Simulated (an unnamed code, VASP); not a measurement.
**ZrSeS (1T-ZrSSe monolayer) in two plane-wave programs**

One calculation is typed for both programs; each brings its own data sets. How far apart do they land? The structure shown is the start of the unnamed-code relaxation below; VASP solves that cell, so the two are compared at the walk's first step.

Calculated with the unnamed code; plane waves, with VASP 6.6.1 beside it; PBE with D3(BJ).

### Step 1. Set-up

The cell holds 3 atoms: 1 Se, 1 Zr and 1 S. Cell: a = 3.740 Å, b = 3.740 Å, c = 37.602 Å, α = 90.0°, β = 90.0°, γ = 120.0°. Vacuum lies along c.

### Step 2. The unnamed code: relaxation, PBE with D3(BJ)

The unnamed code runs on its default PAW (the set named soft_2) files.

The two programs are compared at the cell with which this relaxation starts, whose forces are those of its first step.

Contents of input.yaml:

```yaml
crystal:
  lattice:
    - [3.74, 0.0, 0.0]
    - [-1.87, 3.2389350102, 0.0]
    - [0.0, 0.0, 37.6022577791]
  atoms:
    - { symbol: Se, position: [0.6666666667, 0.3333333333, 0.4560896343] }
    - { symbol: Zr, position: [0.0, 0.0, 0.5032857557] }
    - { symbol: S, position: [0.3333333333, 0.6666666667, 0.5439103657] }
  periodic: [true, true, false]
kpoints:
  mp_grid: { grid: [12, 12, 1] }
hamiltonian:
  xc: pbe
  dispersion: d3bj
scf:
  occupations: { method: fermi_dirac, width: 0.05 }
  convergence: { dr2_threshold: 1.0e-09 }
relax:
  f_tol: 0.004
  max_steps: 90
  cell: {}
output:
  write_potential: true
  write_density: true
  volumetric_format: npy
```

Launch:

```console
$ dft run input.yaml --threads 4 --pin off --max-ram 8192MiB --backend cpu --events-out ev --progress --plain --runs-dir out
```

Numbers of over 12 decimals in the logs are rounded to 6 here.

The program printed:

```text
Warning: relax.cell: scf.convergence.dr2_threshold = 1e-9 eV is looser than the 1.69539358454e-10 eV advised for a relaxation that steers and ends on the stress (1e-10 eV for each atom of the cell: 3, times the square of relax.cell.stress_2d_tol = 0.05 N/m over 13.3 Å (the atoms' height at the walk's start and 5 Å past either face), 3.759e-2 GPa, over a crystal's default 0.05). What an SCF threshold leaves in a stress goes as its square root, and in the free energy as the threshold itself, and one threshold admits the most on a small cell: [figures from the program's tests cut] Set scf.convergence.dr2_threshold to 1.69539358454e-10 eV or tighter. [rest of the remark cut]
Engine: dft, x86_64-unknown-linux-gnu
Pseudopotentials: kind: paw
Pseudopotential: Se, paw, valence charge 16, recommended cutoff 420 eV (normal), Se.paw
Pseudopotential: Zr, paw, valence charge 12, recommended cutoff 420 eV (normal), Zr.paw
Pseudopotential: S, paw, valence charge 6, recommended cutoff 420 eV (normal), S.paw
Functional definition: PBE
  parameter kappa = 0.804
  parameter beta = 0.066725
  exchange = pbe_x(kappa = kappa, mu = beta*pi^2/3)
  correlation = pbe_c(beta = beta)
Crystal: 3 atoms, lattice volume = 455.499 Å³
Basis set: ecut = 420 eV, 8957 PW (Γ), exchange–correlation on 50×50×512 points (8 copies of the dense FFT grid, shifted against one another)
Bands: 21, of which v1, the nominal top of the filled ones, is band 17 counted from 1 (16 counted from 0)
Symmetry: 6 space group operations
Space group: P3m1 (ITA 156), of the structure as read, at distance tolerance 7.7e-5 Å
k-points: 19 of 144 (time reversal used)
Non-local potential: Se, projectors of the file, l = 0: 2, l = 1: 2, l = 2: 3, l = 3: 1
Non-local potential: Zr, projectors of the file, l = 0: 3, l = 1: 2, l = 2: 2, l = 3: 2
Non-local potential: S, projectors of the file, l = 0: 2, l = 1: 2, l = 2: 2
PAW form: soft (Blöchl's): semilocal exchange-correlation on the pseudo side does not see the compensation charge
PAW one-centre angular grid: Se, 590 points (default); XC on 64 Gauss nodes
PAW one-centre angular grid: Zr, 590 points (default); XC on 64 Gauss nodes
PAW one-centre angular grid: S, 110 points (default); XC on 64 Gauss nodes
Initial density: superposition of atomic densities (neutral atoms: chi_scale 0, normalization atom), corrected by the library's trained network
Initial wavefunctions: pseudopotential atomic-orbital guess
Functional: x = pbe(κ = 0.804, μ = 0.219515), c = pbe(β = 0.066725)
SCF iter   1: F=—  HF=-10559.918706 eV  |F-HF|=—  |Δ(HF+E_count)|=         —  Δρ=9.20e-4  dr2=3.99e-2  ethr=1.77e-3  ⟨swp⟩=11.2  Hψ=2732  notcnv=0
preconditioner: auto → Resta (q_TF=auto, 1.770 Å⁻¹)  ε∞=1.9  [insulator: Δε(μ)=0.386 eV  Ē_g=7.173 eV  σ=0.050 eV  W_gap=0.95  n_scr=20 (ndim 8)  ℏωp=7.0 eV  f_vac=0.810  D(μ)=0.04/eV (n_scr^D=0)  ε∞_Penn≈1.9  vacuum switching on, ρ_ref=3.7e-3 e/Å³]
SCF iter   2: F=—  HF=-10559.928759 eV  |F-HF|=—  |Δ(HF+E_count)|=   1.01e-2  Δρ=1.73e-3  dr2=1.45e-1  ethr=1.17e-4  ⟨swp⟩=4.1  Hψ=923  notcnv=0
preconditioner: auto → LDOS  [insulator: Δε(μ)=0.272 eV  Ē_g=7.164 eV  σ=0.050 eV  W_gap=0.86  n_scr=20 (ndim 8)  ℏωp=7.0 eV  f_vac=0.810  D(μ)=0.11/eV (n_scr^D=2)  ε∞_Penn≈1.9  β→1.0]
SCF iter   3: F=—  HF=-10559.916947 eV  |F-HF|=—  |Δ(HF+E_count)|=   1.18e-2  Δρ=3.85e-4  dr2=2.01e-3  ethr=1.17e-4  ⟨swp⟩=2.9  Hψ=646  notcnv=0
SCF iter   4: F=—  HF=-10559.916440 eV  |F-HF|=—  |Δ(HF+E_count)|=   5.07e-4  Δρ=9.47e-5  dr2=7.46e-5  ethr=5.91e-6  ⟨swp⟩=3.1  Hψ=678  notcnv=0
SCF iter   5: F=—  HF=-10559.916464 eV  |F-HF|=—  |Δ(HF+E_count)|=   2.33e-5  Δρ=2.85e-5  dr2=1.38e-5  ethr=2.19e-7  ⟨swp⟩=3.1  Hψ=765  notcnv=0
SCF iter   6: F=—  HF=-10559.916469 eV  |F-HF|=—  |Δ(HF+E_count)|=   4.94e-6  Δρ=1.40e-5  dr2=2.95e-6  ethr=4.05e-8  ⟨swp⟩=3.0  Hψ=633  notcnv=0
SCF iter   7: F=—  HF=-10559.916549 eV  |F-HF|=—  |Δ(HF+E_count)|=   8.04e-5  Δρ=4.42e-6  dr2=1.94e-7  ethr=8.67e-9  ⟨swp⟩=2.9  Hψ=665  notcnv=0
SCF iter   8: F=—  HF=-10559.916549 eV  |F-HF|=—  |Δ(HF+E_count)|=   1.16e-7  Δρ=1.61e-6  dr2=2.52e-8  ethr=5.70e-10  ⟨swp⟩=2.8  Hψ=723  notcnv=0
SCF iter   9: F=—  HF=-10559.916549 eV  |F-HF|=—  |Δ(HF+E_count)|=   1.45e-8  Δρ=3.39e-7  dr2=1.33e-9  ethr=7.41e-11  ⟨swp⟩=2.7  Hψ=675  notcnv=0
[...]
Crystal: 3 atoms, lattice volume = 447.091 Å³
Basis set: ecut = 420 eV, 8765 PW (Γ), exchange–correlation on 50×50×512 points (8 copies of the dense FFT grid, shifted against one another)
iter 1 solved again at ethr=1.60e-6 eV; its pass at ethr=3.10e-3 eV (dr2=5.46e-4 eV) is discarded
SCF iter   1: F=—  HF=-10560.130017 eV  |F-HF|=—  |Δ(HF+E_count)|=         —  Δρ=1.51e-4  dr2=5.17e-4  ethr=1.60e-6  ⟨swp⟩=3.5  Hψ=3069  notcnv=0
preconditioner: auto → Resta (q_TF=auto, 1.776 Å⁻¹)  ε∞=1.9  [insulator: Δε(μ)=0.632 eV  Ē_g=7.584 eV  σ=0.050 eV  W_gap=1.00  n_scr=20 (ndim 8)  ℏωp=7.0 eV  f_vac=0.815  D(μ)=0.00/eV (n_scr^D=0)  ε∞_Penn≈1.9  vacuum switching on, ρ_ref=4.2e-3 e/Å³]
SCF iter   2: F=—  HF=-10560.129981 eV  |F-HF|=—  |Δ(HF+E_count)|=   3.66e-5  Δρ=1.41e-4  dr2=4.15e-4  ethr=1.52e-6  ⟨swp⟩=2.0  Hψ=522  notcnv=0
SCF iter   3: F=—  HF=-10560.129928 eV  |F-HF|=—  |Δ(HF+E_count)|=   5.32e-5  Δρ=4.05e-5  dr2=3.90e-5  ethr=1.22e-6  ⟨swp⟩=2.2  Hψ=493  notcnv=0
SCF iter   4: F=—  HF=-10560.129918 eV  |F-HF|=—  |Δ(HF+E_count)|=   1.02e-5  Δρ=2.44e-5  dr2=6.91e-6  ethr=1.15e-7  ⟨swp⟩=3.1  Hψ=581  notcnv=0
SCF iter   5: F=—  HF=-10560.129915 eV  |F-HF|=—  |Δ(HF+E_count)|=   2.15e-6  Δρ=1.18e-5  dr2=7.95e-7  ethr=2.03e-8  ⟨swp⟩=2.6  Hψ=635  notcnv=0
SCF iter   6: F=—  HF=-10560.129999 eV  |F-HF|=—  |Δ(HF+E_count)|=   8.35e-5  Δρ=2.56e-6  dr2=4.41e-8  ethr=2.34e-9  ⟨swp⟩=3.0  Hψ=820  notcnv=0
SCF iter   7: F=—  HF=-10560.129999 eV  |F-HF|=—  |Δ(HF+E_count)|=   2.69e-8  Δρ=7.07e-7  dr2=2.12e-9  ethr=1.30e-10  ⟨swp⟩=3.6  Hψ=874  notcnv=0
SCF iter   8: F=-10560.129999 eV  HF=-10560.129999 eV  |F-HF|=1.55e-9  |Δ(HF+E_count)|=   9.88e-9  Δρ=1.81e-7  dr2=1.16e-10  ethr=2.94e-12  ⟨swp⟩=11.8  Hψ=2948  notcnv=0
SCF 4 converged in 8 iterations: F = -10560.129999 eV  dr2 = 1.16e-10
relax step   4: F+E_penalty+E_count = -10560.12999896 eV  Δ(F+E_penalty+E_count) = -1.108e-3 eV  max|allowed force component| = 1.641e-2 eV/Å  Δτ_max = 0.0007 Å  P = -0.121 N/m  Ω = 447.091 Å³  energy of the carried Pulay correction = +1.138e-4 eV  fix = [c, alpha, beta]  reactions: c -0.000 N/m  (8 SCF iters, accepted)
[...]
relax step   5: F+E_penalty+E_count = -10560.13012846 eV  Δ(F+E_penalty+E_count) = -1.295e-4 eV  max|allowed force component| = 3.380e-3 eV/Å  Δτ_max = 0.0019 Å  P = +0.002 N/m  Ω = 445.962 Å³  energy of the carried Pulay correction = +1.293e-4 eV  fix = [c, alpha, beta]  reactions: c +0.000 N/m  (7 SCF iters, accepted)
[...]
relax step   6: F+E_penalty+E_count = -10560.12997938 eV  Δ(F+E_penalty+E_count) = +1.491e-4 eV  max|allowed force component| = 3.377e-3 eV/Å  Δτ_max = 0.0000 Å  P = +0.003 N/m  Ω = 445.962 Å³  fix = [c, alpha, beta]  reactions: c +0.000 N/m  stress off target by 2.91e-3 N/m on what of the cell is left free  SCF on the basis re-selected at this cell (its energy is not comparable with the rows above)  (4 SCF iters)
basis re-selected at this cell: Δ(F+E_penalty+E_count) = +1.491e-4 eV, ΔP = +0.001 N/m vs the last step (what re-selecting the basis moved, of the pressure what is left beyond the Pulay correction that the steps carried, after the strain that the cell walked since its last selection, with what the two solves' SCF thresholds leave and, on support functions, any second-order correction that the steps lacked; it is no m [...]
SCF converged after 4 iterations
Free energy (F): -10560.129979 eV
Harris-Foulkes:  -10560.129979 eV  (|F-HF|=3.49e-10)
Internal energy: -10560.129910 eV  (E = F + TS)
E sigma→0 (E₀):  -10560.129945 eV
Entropy (-TS):   -0.000070 eV (-0.023 meV/atom)
Fermi energy:    -5.496076 eV
--- Per-component energies (eV) ---
  E_band       = -1003.195401
  E_kinetic    = 558.481096
  E_local      = -73426.505189  (includes V_loc(G=0)·N_el)
  E_nonlocal   = -489.716269
  E_hartree    = 36298.514026
  E_xc         = -363.959184
  E_vxc        = -377.676650  (∫ρ·V_xc dr)
  E_paw        = -5464.579042  (= ΣΔE_a)
  E_vpaw       = 135.195438  (= ΣTr[D̂ρ^β])
  E_aug_tail   = -0.000568  (compensation charges beyond the density's cutoff)
  E_ewald      = 32328.413346
  E_disp       = -0.778126  (pairwise vdW)
  E_smearing   = -0.000070  (= −TS)
  E_closure    = 0.000000  (closes the sum)
  Σ components = -10560.129979   (vs F -10560.129979, Δ=0.00e0)
--- Forces (eV/Å), atoms counted from 1 ---
  atom   1  Se     0.00000000     0.00000000     0.00093506
  atom   2  Zr     0.00000000     0.00000000    -0.00337831
  atom   3  S      0.00000000     0.00000000     0.00244008
  max |Σ_I F_I| component: 3.17e-6 eV/Å
--- 2D stress c σ (N/m, compression-positive) ---
        0.002908       0.000000       0.000000
        0.000000       0.002908       0.000000
        0.000000       0.000000       0.000000
  P = ½ c Tr σ = 0.0029 N/m
--- Band table (eV; the first three rows and the last of 19) ---
  k-point 0: bands = [... 13 lower, -8.6470, -7.0192, -5.7826, -5.7826, -4.5415, -4.5415, -3.7988, -1.0678]
  k-point 1: bands = [... 13 lower, -8.6120, -6.8659, -6.3156, -6.0229, -4.4658, -4.2645, -3.6598, -1.4758]
  k-point 2: bands = [... 13 lower, -8.5300, -7.3739, -6.5720, -6.4121, -4.5653, -3.7829, -3.3765, -1.8749]
  k-point 18: bands = [... 13 lower, -9.1764, -8.0596, -7.8385, -7.7716, -3.7649, -3.3005, -3.0484, -1.1597]
  the weakly bound empty levels are not read free of the cell's end (no_gap_told)
--- Relaxed structure (5 steps of the walk, 5 accepted, 1 SCFs on fresh bases) ---
  F+E_penalty+E_count = -10560.12997938 eV   max|allowed force component| = 3.377e-3 eV/Å   (the final SCF, on the basis selected at the relaxed cell)
  cell:  # Å, volume = 445.9617 Å³
    - [3.700637, -2.9134357298342594e-18, 0]
    - [-1.850319, 3.204846, 0]
    - [0, 0, 37.6022577791]
  atoms:
    - { symbol: Se, position: [0.666667, 0.333333, 0.459454] }
    - { symbol: Zr, position: [0, 0, 0.503290] }
    - { symbol: S, position: [0.333333, 0.666667, 0.540542] }
```

It took 18 s on 4 threads of AMD EPYC 9R14 (Zen 4), shared host; peak memory 0.84 GiB.

### Step 3. VASP: single point, PBE with D3(BJ), start cell

The same cell, functional, mesh and smearing now go to VASP, with its own data sets.

Lines of VASP's logs that name or quote its potential files are left out.

Contents of INCAR:

```
SYSTEM = ZrSeS
PREC = Accurate
ENCUT = 400
EDIFF = 1E-06
NELM = 120
ISMEAR = -1
SIGMA = 0.05
LREAL = .FALSE.
ALGO = Normal
GGA = PE
IVDW = 12
NBANDS = 18
LASPH = .TRUE.
LORBIT = 11
LWAVE = .FALSE.
LCHARG = .FALSE.
ISIF = 2
LDIPOL = .TRUE.
IDIPOL = 3
DIPOL = 0.5 0.5 0.501
LVHAR = .TRUE.
GGA_COMPAT = .FALSE.
EFERMI = MIDGAP
NELMDL = -8
```

Contents of POSCAR:

```
ZrSeS
1.0
    3.7400000000      0.0000000000      0.0000000000
   -1.8700000000      3.2389350000      0.0000000000
    0.0000000000      0.0000000000     37.6022580000
Se Zr S
1 1 1
Direct
    0.6666666667      0.3333333333      0.4560896316
    0.0000000000      0.0000000000      0.5032857601
    0.3333333333      0.6666666667      0.5439103684
```

Contents of KPOINTS:

```
Automatic mesh
0
Gamma
12 12 1
0 0 0
```

PAW data sets: Se, Zr_sv and S (PBE family, release 64).

Launch:

```console
$ mpirun -np 1 vasp_std
```

The program printed:

```text
[banner, memory and clock lines left out]
running    1 mpi-ranks, on    1 nodes
 distrk:  each k-point on    1 cores,    1 groups
 distr:  one band on    1 cores,    1 groups

 POSCAR found type information on POSCAR SeZrS
 POSCAR found :  3 types and       3 ions
 LDA part: xc-table for (Slater+PW92), standard interpolation
 POSCAR, INCAR and KPOINTS ok, starting setup
 FFT: planning ... GRIDC
 FFT: planning ... GRID_SOFT
 FFT: planning ... GRID
 WAVECAR not read
 entering main loop
       N       E                     dE             d eps       ncg     rms          rms(c)
DAV:   1     0.135674811633E+03    0.13567E+03   -0.87839E+03   964   0.755E+02
DAV:   2    -0.341709285356E+01   -0.13909E+03   -0.13457E+03   950   0.182E+02
DAV:   3    -0.220425320952E+02   -0.18625E+02   -0.18597E+02  1284   0.602E+01
DAV:   4    -0.224431680985E+02   -0.40064E+00   -0.39973E+00  1000   0.871E+00
DAV:   5    -0.224584123589E+02   -0.15244E-01   -0.15229E-01  1168   0.145E+00
DAV:   6    -0.224585784047E+02   -0.16605E-03   -0.16599E-03   990   0.170E-01
DAV:   7    -0.224585828600E+02   -0.44554E-05   -0.44548E-05  1110   0.242E-02
DAV:   8    -0.224585829318E+02   -0.71808E-07   -0.72050E-07   888   0.357E-03    0.122E+01
DAV:   9    -0.204240635342E+02    0.20345E+01   -0.81909E+00   760   0.145E+01    0.567E+00
DAV:  10    -0.203496487468E+02    0.74415E-01   -0.82389E-01   880   0.457E+00    0.271E+00
DAV:  11    -0.203436647628E+02    0.59840E-02   -0.22744E-01   904   0.267E+00    0.807E-01
DAV:  12    -0.203394079097E+02    0.42569E-02   -0.51593E-02   860   0.134E+00    0.306E-01
DAV:  13    -0.203389141917E+02    0.49372E-03   -0.32890E-03   910   0.363E-01    0.181E-01
DAV:  14    -0.203384301475E+02    0.48404E-03   -0.81530E-04   924   0.180E-01    0.689E-02
[...]
DAV:  21    -0.203386489783E+02   -0.13075E-04   -0.58785E-07   776   0.281E-03    0.152E-03
DAV:  22    -0.203386871947E+02   -0.38216E-04   -0.76643E-07   712   0.292E-03    0.129E-03
DAV:  23    -0.203386926868E+02   -0.54920E-05   -0.40977E-07   740   0.181E-03    0.464E-04
DAV:  24    -0.203387053184E+02   -0.12632E-04   -0.39769E-07   614   0.175E-03    0.331E-04
DAV:  25    -0.203387064031E+02   -0.10847E-05   -0.18262E-08   584   0.543E-04    0.225E-04
DAV:  26    -0.203387087642E+02   -0.23611E-05   -0.50529E-08   608   0.588E-04    0.138E-04
DAV:  27    -0.203387097878E+02   -0.10236E-05   -0.17930E-08   564   0.361E-04    0.857E-05
DAV:  28    -0.203387102269E+02   -0.43906E-06   -0.58883E-09   572   0.224E-04
   1 F= -.21079213E+02 E0= -.21078884E+02  d E =-.657637E-03
```

From OUTCAR (step 3):

```text
ion  position               nearest neighbor table
   1  0.667  0.333  0.456-   2 2.80   2 2.80   2 2.80
   2  0.000  0.000  0.503-   3 2.64   3 2.64   3 2.64   1 2.80   1 2.80   1 2.80
   3  0.333  0.667  0.544-   2 2.64   2 2.64   2 2.64

  LATTYP: Found a hexagonal cell.
 ALAT       =     3.7400000000
 C/A-ratio  =    10.0540796791

 Subroutine GETGRP returns: Found  6 space group operations
 (whereof  6 operations were pure point group operations)

The static configuration has the point symmetry C_3v.

 Found     19 irreducible k-points:

   k-points           NKPTS =     19   k-points in BZ     NKDIM =     19   number of bands    NBANDS=     18

   dimension x,y,z NGX =    24 NGY =   24 NGZ =  250
   dimension x,y,z NGXF=    48 NGYF=   48 NGZF=  500

   ENCUT  =  400.0 eV  29.40 Ry    5.42 a.u.   6.10  6.10 61.32*2*pi/ulx,y,z

   NELECT =      24.0000    total number of electrons

 k-points in reciprocal lattice and weights: Automatic mesh
   0.00000000  0.00000000  0.00000000       0.007
   0.08333333  0.00000000  0.00000000       0.042
   0.16666667 -0.00000000  0.00000000       0.042
   0.25000000 -0.00000000  0.00000000       0.042
   0.33333333  0.00000000  0.00000000       0.042
   0.41666667 -0.00000000  0.00000000       0.042
   0.50000000 -0.00000000  0.00000000       0.021
   0.08333333  0.08333333  0.00000000       0.042
   0.16666667  0.08333333  0.00000000       0.083
[...]
0.33333333  0.25000000  0.00000000       0.083
   0.33333333  0.33333333  0.00000000       0.014

 dipolmoment           0.000000      0.000000      0.006100 electrons x Angstroem

 average (electrostatic) potential at core
       1 -61.5230       2 -88.7634       3 -95.0530

 E-fermi :  -3.9307

 k-point     1 :       0.0000    0.0000    0.0000
  band No.  band energies     occupation
    ...
      8      -6.5240      2.00000
      9      -6.5240      2.00000
     10      -5.4577      2.00000
     11      -4.0823      1.90785
     12      -4.0823      1.90785
     13      -2.9092      0.00000
     14      -2.9092      0.00000
     15      -2.5681      0.00000
     16      -0.0745      0.00000
     17      -0.0745      0.00000
    ...

 k-point     2 :       0.0833    0.0000    0.0000
  band No.  band energies     occupation
    ...
      8      -6.7357      2.00000
      9      -6.4999      2.00000
     10      -5.3016      2.00000
     11      -4.5939      2.00000
     12      -4.2894      1.99847
     13      -2.8861      0.00000
     14      -2.6789      0.00000
     15      -2.4079      0.00000
     16      -0.3603      0.00000
     17      -0.0964      0.00000
    ...

 k-point     3 :       0.1667   -0.0000    0.0000
  band No.  band energies     occupation
    ...
      8      -7.0918      2.00000
      9      -6.4499      2.00000
     10      -5.6077      2.00000
     11      -5.0547      2.00000
     12      -4.6327      2.00000
     13      -3.0463      0.00000
     14      -2.2737      0.00000
     15      -2.1065      0.00000
     16      -0.6444      0.00000
     17      -0.1091      0.00000
    ...

 Edisp (eV)   -0.74050

  Total      -2.78787    -2.78787    -4.58363     0.00000     0.00000     0.00000
  in kB      -9.80608    -9.80608   -16.12250     0.00000     0.00000     0.00000
  external pressure =      -11.91 kB  Pullay stress =        0.00 kB

  energy-cutoff  :      400.00
  volume of cell :      455.50
      direct lattice vectors                 reciprocal lattice vectors
     3.740000000  0.000000000  0.000000000     0.267379679  0.154371730  0.000000000
    -1.870000000  3.238935000  0.000000000     0.000000000  0.308743460  0.000000000
     0.000000000  0.000000000 37.602258000     0.000000000  0.000000000  0.026594148

 POSITION                                       TOTAL-FORCE (eV/Angst)
 -----------------------------------------------------------------------------------
      1.87000      1.07964     17.15000         0.000000     -0.000000      1.366345
      0.00000      0.00000     18.92468         0.000000     -0.000000      0.020347
     -0.00000      2.15929     20.45226        -0.000000      0.000000     -1.386692
 -----------------------------------------------------------------------------------
    total drift:                               -0.000000     -0.000000     -0.000021

  FREE ENERGIE OF THE ION-ELECTRON SYSTEM (eV)
  ---------------------------------------------------
  free  energy   TOTEN  =       -21.0792127730 eV

  energy  without entropy=      -21.0785551363  energy(sigma->0) =      -21.07888395

 vacuum level on the upper side and lower side of the slab         1.707         1.616

 total charge
# of ion       s       p       d       tot
------------------------------------------
    1        1.469   2.333   0.023   3.825
    2        2.160   5.999   1.370   9.529
    3        1.346   2.364   0.000   3.710
--------------------------------------------------
tot          4.975  10.696   1.393  17.064

[... 3 further parts left out ...]
```

### Step 4. Differences

Known differences besides the potentials themselves: the unnamed code cuts the interaction across the vacuum, VASP repeats the sheet with a dipole correction (LDIPOL); the data sets hold 34 valence electrons in the unnamed code (on its default PAW (the set named soft_2) files) and 24 in VASP; the cutoff is 420 eV in the unnamed code and 400 eV in VASP. Total energies have different zeros and are not compared.

Forces (eV/Å; atoms numbered as in POSCAR):

| atom | unnamed code x, y, z | VASP x, y, z |
| --- | --- | --- |
| Se1 | 0.000, 0.000, 1.379 | 0.000, 0.000, 1.366 |
| Zr2 | 0.000, 0.000, 0.016 | 0.000, 0.000, 0.020 |
| S3 | 0.000, 0.000, -1.395 | 0.000, 0.000, -1.387 |

The forces differ by 5.2 meV/Å r.m.s., which is 0.8 % of the r.m.s. force of 0.649 eV/Å (both taken over all components). Where the cell holds vacuum, a pressure given here is an average over it and none of the material.

### Step 5. What came out

| Item | Value |
| --- | --- |
| r.m.s. force difference (single point, PBE with D3(BJ), start cell) | 0.80 % of the r.m.s. force |

What this shows: The r.m.s. force difference is 0.80 % of the r.m.s. force (single point, PBE with D3(BJ), start cell), within the 3 % picked in this series as the mark of a large difference. The data sets hold unlike numbers of valence electrons (34 in the unnamed code and 24 in VASP), so part of the differences may come from the potentials. Such differences can come from data sets, numerical settings and the points named under the comparisons, not from the functional's error against experiment.

[Lines on the potential files, build, host, timing and source positions are cut from VASP's logs without a mark.]

[Logs are printed without paths, hosts, clocks, repeated set-up lines and the standing remarks that a program may print on its own settings, such as how far it seeks lower states.]

[Hosts, paths, dates, database ids (printed as entryN), source tags and the programs' standing remarks are cut or masked in the printed files.]

[VASP runs that did not converge can be left out without a line of their own.]
